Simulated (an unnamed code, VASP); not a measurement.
# CuF: VASP beside the unnamed code, part 2 of 2

Wanted: the spread between two codes on one cell, functional and k mesh. The cell is generated by rule, not measured, and may not be a known phase. The cell is taken from a series of runs on this material, whose earlier steps may have relaxed, scaled, displaced or heated it; both programs get it as it stands.

VASP 6.6.1 and the unnamed code.

So far. Step 3 (unnamed code: single point, r2SCAN, pair 1): The run ends at a pressure of 3.16 GPa, with forces up to 0.42 eV/Å.

### Step 6. VASP: single point, r2SCAN, pair 2

Level of this step: r2SCAN, no spin polarisation; plane waves and PAW (Cu, F); invented cell (VASP).

With cell and atoms fixed, the geometry can't cause a difference; cores, projectors, grids and the points listed under the comparison can.

INCAR

```
SYSTEM = CuF
PREC = Accurate
ENCUT = 660
EDIFF = 1E-06
NELM = 120
ISMEAR = 1
SIGMA = 0.15
LREAL = .FALSE.
ALGO = Normal
METAGGA = R2SCAN
LASPH = .TRUE.
NBANDS = 24
LORBIT = 11
LWAVE = .FALSE.
LCHARG = .FALSE.
ISIF = 2
GGA_COMPAT = .FALSE.
LMIXTAU = .TRUE.
KPAR = 2
```

POSCAR

```
CuF
1.0
    2.7384665451      0.0000000000      0.0000000000
    0.0000000000      2.7384665451      0.0000000000
    0.0000000000      0.0000000000      5.4769330902
Cu F
2 2
Direct
    0.0000000000      0.0000000000      0.0000000000
    0.0000000000      0.0000000000      0.5000000000
    0.4330469605      0.3499327673      0.2500000000
    0.5669530395      0.6500672327      0.7500000000
```

KPOINTS

```
Automatic mesh
0
Gamma
14 14 8
0 0 0
```

Potentials, in the order of the species: Cu and F (PBE family, release 64).

Launch:

```sh
mpirun -np 2 vasp_std
```

Numbers of over 12 decimals in the logs are rounded to 6 here.

What it wrote:

```text
[banner, memory and clock lines left out]
running    2 mpi-ranks, on    1 nodes
[...]
[... a notice as in an earlier step ...]

 LDA part: xc-table for (None), standard interpolation
 POSCAR, INCAR and KPOINTS ok, starting setup
[...]
entering main loop
       N       E                     dE             d eps       ncg     rms          rms(c)
DAV:   1     0.355807904975E+03    0.35581E+03   -0.21577E+04 25648   0.294E+03
DAV:   2     0.519340296523E+01   -0.35061E+03   -0.33101E+03 24624   0.499E+02
DAV:   3    -0.400120540988E+02   -0.45205E+02   -0.43712E+02 30968   0.198E+02
DAV:   4    -0.411904952162E+02   -0.11784E+01   -0.11762E+01 28512   0.333E+01
[...]
DAV:  16    -0.317032404306E+02   -0.10395E-03   -0.73918E-05 25432   0.808E-02    0.172E-02
DAV:  17    -0.317032378504E+02    0.25802E-05   -0.72041E-06 34448   0.574E-02    0.827E-03
DAV:  18    -0.317032388481E+02   -0.99765E-06   -0.48052E-06 24360   0.266E-02
   1 F= -.31703239E+02 E0= -.31705478E+02  d E =0.671635E-02
```

From OUTCAR (step 6):

```text
  Total        2.0559704      1.4485932      1.8256430     -0.8106223      0.0000000      0.0000000
  in kB       80.2001391     56.5073194     71.2154338    -31.6210875      0.0000000      0.0000000
  external PRESSURE =      69.3076307 kB  Pullay stress =       0.0000000 kB

 POSITION                                       TOTAL-FORCE (eV/Angst)
 -----------------------------------------------------------------------------------
      0.00000      0.00000      0.00000         0.000000      0.000000      0.000000
      0.00000      0.00000      2.73847         0.000000      0.000000      0.000000
      1.18588      0.95828      1.36923        -0.338278     -0.087067      0.000000
      1.55258      1.78019      4.10770         0.338278      0.087067     -0.000000
 -----------------------------------------------------------------------------------
    total drift:                                0.000000      0.000000      0.000000

  FREE ENERGIE OF THE ION-ELECTRON SYSTEM (eV)
  ---------------------------------------------------
  free  energy   TOTEN  =       -31.7032388481 eV

  energy  without entropy=      -31.7099551953  energy(sigma->0) =      -31.70547763

[... 2 parts as in an earlier step ...]

[... 1 further part left out ...]
[key lines of the parts left out:]
E-fermi :   5.2770
```

The run ends at a pressure of 6.93 GPa, with forces up to 0.35 eV/Å.

### Step 7. The unnamed code: single point, r2SCAN, pair 2

The same cell, functional, mesh and smearing now go to the unnamed code, which takes its cutoff from its data sets.

The cell is taken from a series of runs on this material, whose earlier steps may have relaxed, scaled, displaced or heated it; both programs get it as it stands.

input.yaml

```yaml
crystal:
  lattice:
    - [2.7384665451, 0.0, 0.0]
    - [0.0, 2.7384665451, 0.0]
    - [0.0, 0.0, 5.4769330902]
  atoms:
    - { symbol: Cu, position: [0.0, 0.0, 0.0] }
    - { symbol: Cu, position: [0.0, 0.0, 0.5] }
    - { symbol: F, position: [0.4330469605, 0.3499327673, 0.25] }
    - { symbol: F, position: [0.5669530395, 0.6500672327, 0.75] }
kpoints:
  mp_grid: { grid: [14, 14, 8] }
hamiltonian:
  xc: r2scan
scf:
  occupations: { method: methfessel_paxton, width: 0.15 }
output:
  forces: true
  stress: true
  eigenvalues: true
```

Launch:

```sh
dft run input.yaml --threads 4 --pin off --max-ram 7168MiB --backend cpu --events-out ev --progress --plain --runs-dir out
```

What it wrote:

```text
[...]
Crystal: 4 atoms, lattice volume = 41.073 Å³
Basis set: ecut = 500 eV, 983 PW (Γ), exchange–correlation on 80×80×160 points (64 copies of the dense FFT grid, shifted against one another)
Bands: 32, of which v1, the nominal top of the filled ones, is band 26 counted from 1 (25 counted from 0)
Symmetry: 4 space group operations
[...]
k-points: 500 of 1568
[...]
k-point 0: bands = [... 22 lower, 10.9312, 10.9682, 11.0349, 11.1616, 11.9525, 16.1077, 16.9938, 25.9962, ... 2 higher]
  k-point 1: bands = [... 22 lower, 10.9250, 10.9663, 11.0486, 11.1119, 11.9764, 15.4093, 17.7888, 26.0602, ... 2 higher]
  k-point 2: bands = [... 22 lower, 10.8902, 10.9329, 11.0347, 11.0852, 12.0874, 14.4950, 18.9887, 24.6291, ... 2 higher]
  k-point 499: bands = [... 22 lower, 11.3111, 11.3111, 11.4984, 11.4984, 17.1818, 17.1818, 20.0497, 20.0497, ... 2 higher]
[key lines of the parts left out:]
SCF converged after 9 iterations
Free energy (F): -14879.987005 eV
Fermi energy:    11.724165 eV
P = ⅓ Tr σ = 6.6610 GPa (66.610 kbar)
```

Elapsed: 18 s, on 4 threads of Arm Neoverse V1, shared host.

The run ends at a pressure of 6.66 GPa, with forces up to 0.40 eV/Å.

### Step 8. Differences

What differs besides the data sets and the points named for the pairs above, as far as they apply: the data sets hold 52 valence electrons in the unnamed code (on its default PAW (the set named soft_2) files) and 36 in VASP. Total energies have different zeros and are not compared.

Compared:

```csv
quantity,unnamed code,VASP,difference
pressure (GPa),6.66,6.93,-0.27
```

Forces (eV/Å; atoms numbered as in POSCAR):

```csv
atom,"unnamed code x, y, z","VASP x, y, z"
Cu1,"0.000, 0.000, 0.000","0.000, 0.000, 0.000"
Cu2,"0.000, 0.000, 0.000","0.000, 0.000, 0.000"
F3,"-0.380, -0.131, 0.000","-0.338, -0.087, 0.000"
F4,"0.380, 0.131, 0.000","0.338, 0.087, 0.000"
```

The forces differ by 25 meV/Å r.m.s., which is 17.3 % of the r.m.s. force of 0.143 eV/Å (both taken over all components). Our record labels this cell a metal in the unnamed code alone; each run is judged by its own test, so with a small gap or wide smearing the label says little about the levels.

### Step 9. Results

```
r.m.s. force difference (single point, r2SCAN, pair 1) : 14 meV/Å
r.m.s. force difference (single point, r2SCAN, pair 2) : 25 meV/Å
```

What this shows: The r.m.s. force difference is 25 meV/Å (single point, r2SCAN, pair 2), beyond the 12 meV/Å picked in this series as the mark of a large difference. The data sets hold unlike numbers of valence electrons (52 in the unnamed code and 36 in VASP), so part of the differences may come from the potentials. Single point, r2SCAN, pair 1, VASP with the data sets Cu_sv_GW and F and a cutoff of 770 eV: r.m.s. force difference goes from 14 to 1.4 meV/Å; the difference in pressure goes from 0.0031 to 2.0 GPa. What causes the difference of the single point, r2SCAN, pair 2 pair stays open here. How closely two codes agree says nothing of how well the functional describes the real material.

[Lines on the potential files, build, host, timing and source positions are cut from VASP's logs without a mark.]

[Logs are printed without paths, hosts, clocks, repeated set-up lines and the standing remarks that a program may print on its own settings, such as how far it seeks lower states.]

[Hosts, paths, dates, database ids (printed as entryN), source tags and the programs' standing remarks are cut or masked in the printed files.]

[VASP runs that did not converge can be left out without a line of their own.]
